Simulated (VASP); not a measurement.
Input:

```xyz
2
Lattice="0.0000 2.2751 2.2751 2.2751 0.0000 2.2751 2.2751 2.2751 0.0000" Properties=species:S:1:pos:R:3 pbc="T T T"
Ga     0.0000     0.0000     0.0000
N      1.1375     1.1375     1.1375
```

These are PBE GGA, VASP's PBE PAW potentials (set 64) (plane waves; VASP 6.6.1) values and carry that method's errors. Settings: 600 eV cut-off, 10×10×10 Γ-centred mesh, Gaussian smearing of 0.050 eV, potentials Ga_d N.

Each row applies one change to this cell, which was relaxed at other settings and keeps the small stress of the first row; at a fixed cut-off the stress holds a Pulay part, so it need not integrate to ΔE exactly. Stress is in GPa, positive when the cell is compressed; gaps are those on the k-mesh, and 0.00 means metallic.

| change | ΔE (meV/atom) | σxx | σyy | σzz | largest shear component, with its sign (GPa) | gap (eV) |
|---|---|---|---|---|---|---|
| none | 0.0 | -0.25 | -0.25 | -0.25 | 0.00 | 1.54 |
| uniaxial strain of -1.5 % along x | 2.1 | 3.58 | 1.80 | 1.80 | 0.00 | 1.59 |
| biaxial strain of +2.0 % in the xy plane | 10.7 | -7.21 | -7.21 | -4.85 | 0.00 | 1.23 |
| isotropic strain of -3.0 % | 56.0 | 18.72 | 18.72 | 18.72 | 0.00 | 2.13 |
| uniaxial strain of -3.0 % along z | 8.4 | 4.09 | 4.09 | 7.49 | 0.00 | 1.65 |

Failed runs are left out, and for metals the shear rows, which the mesh's noise covers.

The compound is GaN in the zinc blende structure, a metastable form; wurtzite is the usual one.
